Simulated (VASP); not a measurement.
# MgBe (P6mm) in VASP: settings compared

Aim: see how the results for MgBe move with the level of theory and the settings. Levels: PBEsol0, PBE0+D2. Tasks: single point, atomic charges.

Everything below comes from runs of VASP 6.6.1. Logs are shortened: lines on timing, memory, paths and dates and some standing lists are left out, and cuts for length are marked.

### 1 The structure

It takes space group P6mm (No. 183, hexagonal). The conventional cell has a = 2.400 Å, b = 2.400 Å, c = 4.901 Å, α = 90.00°, β = 90.00°, γ = 120.00°. Around Mg (site symmetry 6mm) lie 1 Be at 2.22 Å and 6 Mg at 2.40 Å. Around Be (site symmetry 6mm) lie 1 Mg at 2.22 Å and 6 Be at 2.40 Å.

The cell was built by a generator and needn't be a form met in nature.

### 2 Single point, PBEsol0

run.py reads:

```python
from ase.calculators.vasp import Vasp
from ase.dft.bandgap import bandgap
from ase.io import read

atoms = read('POSCAR')
calc = Vasp(
    directory='calc',
    pp='PBE',
    setups='recommended',
    prec='Accurate',
    encut=520,
    ediff=1e-07,
    ismear=1,
    sigma=0.2,
    lreal=False,
    lasph=True,
    nelm=60,
    algo='Normal',
    isif=2,
    lwave=False,
    lcharg=False,
    gga='PS',
    lhfcalc=True,
    aexx=0.25,
    precfock='Fast',
    hfrcut=-1,
    isym=3,
    kpts=[7, 7, 3],
    gamma=True,
    nbands=9,
)
atoms.calc = calc

print('energy (eV):', atoms.get_potential_energy())
print('free energy (eV):', atoms.get_potential_energy(force_consistent=True))
print('forces (eV/A):')
print(atoms.get_forces())
print('stress (eV/A^3, Voigt):', atoms.get_stress())
print('Fermi level (eV):', calc.get_fermi_level())
gap, top, bottom = bandgap(calc)
print('band gap (eV):', gap, 'from (spin, k, band)', top, 'to', bottom)
```

POSCAR reads:

```
MgBe
1.0
    2.3995486400      0.0000000000      0.0000000000
   -1.1997743200      2.0780700800      0.0000000000
    0.0000000000      0.0000000000      4.9009135800
Mg Be
1 1
Direct
    0.0000000000      0.0000000000      0.0433479700
    0.0000000000      0.0000000000      0.5905093500
```

Potentials or basis: VASP PAW PBE potentials, release 64 (Mg, Be).

Started as:

```sh
python run.py
```

Log:

```text
energy (eV): -2.68701869
free energy (eV): -2.68726583
forces (eV/A):
[[-0.         0.         1.3899866]
 [ 0.        -0.        -1.3899866]]
stress (eV/A^3, Voigt): [-0.25171111 -0.25171111 -0.09996792 -0.         -0.         -0.        ]
Fermi level (eV): 5.87804871
band gap (eV): 0.0 from (spin, k, band) (None, None, None) to (None, None, None)
```

OUTCAR:

```text
AEXX = 0.250000
   ENCUT = 520.000000
   EDIFF = 1.00e-07
   GGA = PS
   PREC = Accurate
   PRECFOCK = Fast
   ISIF = 2
   ISMEAR = 1
   ISYM = 3
   NELM = 60
   LASPH = .TRUE.
   LHFCALC = .TRUE.
   LREAL = .FALSE.

 ion  position               nearest neighbor table
   1  0.000  0.000  0.043-   2 2.22   2 2.68
   2  0.000  0.000  0.591-   1 2.22   1 2.68

  LATTYP: Found a hexagonal cell.
 ALAT       =     2.3995486400
 C/A-ratio  =     2.0424314383

  Lattice vectors:

 A1 = (   2.3995486400,   0.0000000000,   0.0000000000)
 A2 = (  -1.1997743200,   2.0780700800,   0.0000000000)
 A3 = (   0.0000000000,   0.0000000000,   4.9009135800)

Analysis of symmetry for initial positions (statically):
=====================================================================
 Subroutine PRICEL returns:
 Original cell was already a primitive cell.

 Routine SETGRP: Setting up the symmetry group for a
 hexagonal supercell.

 Subroutine GETGRP returns: Found 12 space group operations
 (whereof 12 operations were pure point group operations)
 out of a pool of 24 trial point group operations.

The static configuration has the point symmetry C_6v.

Analysis of symmetry for dynamics (positions and initial velocities):
=====================================================================
 Subroutine PRICEL returns:
 Original cell was already a primitive cell.

 Routine SETGRP: Setting up the symmetry group for a
 hexagonal supercell.

 Subroutine GETGRP returns: Found 12 space group operations
 (whereof 12 operations were pure point group operations)
 out of a pool of 24 trial point group operations.

The dynamic configuration has the point symmetry C_6v.

 Subroutine INISYM returns: Found 12 space group operations
 (whereof 12 operations are pure point group operations),
 and found     1 'primitive' translations

----------------------------------------------------------------------------------------

                                     Primitive cell

  volume of cell :      24.4381

  direct lattice vectors                    reciprocal lattice vectors
     2.399548640  0.000000000  0.000000000     0.416745043  0.240607862  0.000000000
    -1.199774320  2.078070080  0.000000000     0.000000000  0.481215725  0.000000000
     0.000000000  0.000000000  4.900913580     0.000000000  0.000000000  0.204043590

  length of vectors
     2.399548640  2.399548640  4.900913580     0.481215725  0.481215725  0.204043590

  position of ions in fractional coordinates (direct lattice)
     0.000000000  0.000000000  0.043347970
     0.000000000  0.000000000  0.590509350

  ion indices of the primitive-cell ions
   primitive index   ion index
                 1           1
                 2           2

----------------------------------------------------------------------------------------

 KPOINTS: KPOINTS created by Atomic Simulation Env
[... 40 lines left out ...]
  0.285714  0.285714  0.333333     12.000000
   k-points           NKPTS =     16   k-points in BZ     NKDIM =    147   number of bands    NBANDS=      9
   number of dos      NEDOS =    301   number of ions     NIONS =      2
   total plane-waves  NPLWV =  11664
   dimension x,y,z NGX =    18 NGY =   18 NGZ =   36
   dimension x,y,z NGXF=    36 NGYF=   36 NGZF=   72
   ions per type =               1   1
   NGX,Y,Z   is equivalent  to a cutoff of  12.47, 12.47, 12.21 a.u.
   NGXF,Y,Z  is equivalent  to a cutoff of  24.94, 24.94, 24.42 a.u.
 SYSTEM =  unknown system
   PREC   = accura    normal or accurate (medium, high low for compatibility)
   ISTART =      0    job   : 0-new  1-cont  2-samecut
   ICHARG =      2    charge: 1-file 2-atom 10-const
   ISPIN  =      1    spin polarized calculation?
   LNONCOLLINEAR =      F non collinear calculations
   LSORBIT =      F    spin-orbit coupling
   LASPH  =      T    aspherical Exc in radial PAW
   ENCUT  =  520.0 eV  38.22 Ry    6.18 a.u.   4.46  4.46  9.11*2*pi/ulx,y,z
   NELM   =     60;   NELMIN=  2; NELMDL= -5     # of ELM steps
   EDIFF  = 0.1E-06   stopping-criterion for ELM
   LREAL  =      F    real-space projection
   EDIFFG = 0.1E-05   stopping-criterion for IOM
   NSW    =      0    number of steps for IOM
   IBRION =     -1    ionic relax: 0-MD 1-quasi-New 2-CG
   NFREE  =      0    steps in history (QN), initial steepest desc. (CG)
   ISIF   =      2    stress and relaxation
   ISYM   =      3    0-nonsym 1-usesym 2-fastsym
   POTIM  = 0.5000    time-step for ionic-motion
   TEBEG  =    0.0;   TEEND  =   0.0 temperature during run
   PSTRESS=    0.0 pullay stress
   NELECT =       4.0000    total number of electrons
   NUPDOWN=      -1.0000    fix difference up-down
   EMIN   =  10.00;   EMAX   =-10.00  energy-range for DOS
   EFERMI =   0.00;   METHOD = LEGACY
   ISMEAR =     1;   SIGMA  =   0.20  broadening in eV -4-tet -1-fermi 0-gaus
   EFERMI_NEDOS =   21; number of points for ismear=-14 and -15
   IALGO  =     38    algorithm
   IMIX   =      1    mixing-type and parameters
     AMIX     =   0.40;   BMIX     =  1.00
     AMIX_MAG =   1.60;   BMIX_MAG =  1.00
  volume/ion in A,a.u.               =      12.22        82.46
  Fermi-wavevector in a.u.,A,eV,Ry     =   0.895514  1.692277 10.911138  0.801946
  Thomas-Fermi vector in A             =   2.017856
   LORBIT       =      0    0 simple, 1 ext, 2 COOP (PROOUT), +10 PAW based schemes
   GGA     = PS    functional components
   LHFCALC =     T    Hartree Fock is set to
   PRECFOCK=fast      Normal, Fast or Accurate (Low or Medium for compatibility)
   ENCUT4O =  -1.0   cutoff for four orbital integrals eV
   NKREDX  =     1    reduce k-point grid by
   NKREDY  =     1    reduce k-point grid by
   NKREDZ  =     1    reduce k-point grid by
   AEXX    =    0.2500 exact exchange contribution
   HFSCREEN=    0.0000 screening length (either q_TF or 0.3 A-1)
   HFSCREENC=   0.0000 screening length for correlation (either q_TF or 0.3 A-1)
   ENCUTFOCK=  -1.0 apply spherical cutoff to Coloumb kernel
   IVDW    =     0    specifies the selected vdW correction
   LEPSILON=     F    determine dielectric tensor
   LRPA    =     F    only Hartree local field effects (RPA)
 non-spin polarized calculation
 Methfessel and Paxton  Order N= 1 SIGMA  =   0.20
  energy-cutoff  :      520.00
  volume of cell :       24.44
 maximum number of plane-waves:       673
 NGX is ok and might be reduce to    18
  NGX = 12; NGY = 12; NGZ = 24

 number of electron       4.0000000 magnetization

 Free energy of the ion-electron system (eV)
  ---------------------------------------------------
  ext. energy  EPLUGINS =         0.00000000
  ---------------------------------------------------
  free energy    TOTEN  =        -2.68726583 eV

  energy without entropy =       -2.68652440  energy(sigma->0) =       -2.68701869

 E-fermi :   5.8780     XC(G=0):  -7.8689

 val. band max:        5.4931176120   @ k =   0.0000   0.0000   0.3333
 cond. band min:       5.9293950290   @ k =   0.2857   0.1429   0.0000
 fundamental gap:      0.4362774170
 Fermi energy:         5.8780487104

 k-point     1 :       0.0000    0.0000    0.0000
  band No.  band energies     occupation
      1      -6.1511      2.00000
      2      -0.0640      2.00000
      3       0.9504      2.00000
      4      17.4600      0.00000
      5      20.0567      0.00000
      6      22.4114      0.00000
      7      22.4114      0.00000
      8      26.0677      0.00000
      9      26.0677      0.00000
[... 169 lines left out ...]
 k-point    16 :       0.2857    0.2857    0.3333
  band No.  band energies     occupation
      1       2.7767      2.00000
      2       6.1989     -0.04576
      3       7.5685     -0.00000
      4      10.2813      0.00000
      5      10.2868      0.00000
      6      11.2896      0.00000
      7      15.4674      0.00000
      8      18.7247      0.00000
      9      20.5598      0.00000

------------------------ aborting loop because EDIFF is reached ----------------------------------------

  FORCE on cell =-STRESS in cart. coord.  units (eV):
  Direction    XX          YY          ZZ          XY          YZ          ZX
  --------------------------------------------------------------------------------------
  -------------------------------------------------------------------------------------
  Total        6.1513294      6.1513294      2.4430212     -0.0000000      0.0000000      0.0000000
  in kB      403.2856526    403.2856527    160.1662592     -0.0000000      0.0000000      0.0000000
  external PRESSURE =     322.2458548 kB  Pullay stress =       0.0000000 kB

 VOLUME and BASIS-vectors are now :
 -----------------------------------------------------------------------------
  energy-cutoff  :      520.00
  volume of cell :       24.44
      direct lattice vectors                 reciprocal lattice vectors
     2.399548640  0.000000000  0.000000000     0.416745043  0.240607862  0.000000000
    -1.199774320  2.078070080  0.000000000     0.000000000  0.481215725  0.000000000
     0.000000000  0.000000000  4.900913580     0.000000000  0.000000000  0.204043590

 POSITION                                       TOTAL-FORCE (eV/Angst)
 -----------------------------------------------------------------------------------
      0.00000      0.00000      0.21244        -0.000000      0.000000      1.389987
      0.00000      0.00000      2.89404         0.000000     -0.000000     -1.389987
 -----------------------------------------------------------------------------------
    total drift:                                0.000000     -0.000000      0.000036

  FREE ENERGIE OF THE ION-ELECTRON SYSTEM (eV)
  ---------------------------------------------------
  free  energy   TOTEN  =        -2.6872658324 eV

  energy  without entropy=       -2.6865243980  energy(sigma->0) =       -2.68701869
```

INCAR:

```text
AEXX = 0.250000
ENCUT = 520.000000
SIGMA = 0.200000
HFRCUT = -1.000000
EDIFF = 1.00e-07
ALGO = Normal
GGA = PS
PREC = Accurate
PRECFOCK = Fast
ISIF = 2
ISMEAR = 1
ISYM = 3
NBANDS = 9
NELM = 60
LASPH = .TRUE.
LCHARG = .FALSE.
LHFCALC = .TRUE.
LWAVE = .FALSE.
LREAL = .FALSE.
```

It took 3.8 min on 1 thread of Intel Xeon Platinum 8259CL at 2.50GHz (Skylake/Cascade Lake), shared host; peak memory 0.14 GiB.

Results:

```yaml
Free_energy: -2.6873 eV
Pressure: 32.2 GPa
Largest_force: 1.390 eV/Å
Band_gap_on_the_k_mesh: none (metal or under the smearing width)
```

Forces on the atoms (eV/Å):
```
Mg   0.000  0.000  1.390
Be   0.000  0.000 -1.390
```

Stress tensor (GPa, compression positive):
```
40.33  0.00  0.00
 0.00 40.33  0.00
 0.00  0.00 16.02
```

Levels at points of the mesh, in eV from the Fermi level:
```csv
k point,band 1,band 2,band 3,band 4,band 5,band 6,band 7
"(0.00, 0.00, 0.00)",-12.03,-5.94,-4.93,11.58,14.18,16.53,16.53
```

Caveat: the k mesh is coarse (spacing up to 0.43 Å⁻¹), so the values aren't converged, least of all with exact exchange; the pressure on the cell as given is tens of GPa; the PAW data sets were made with another functional, which shifts forces and pressure a little.

(Part 1 of 2 ends here.)
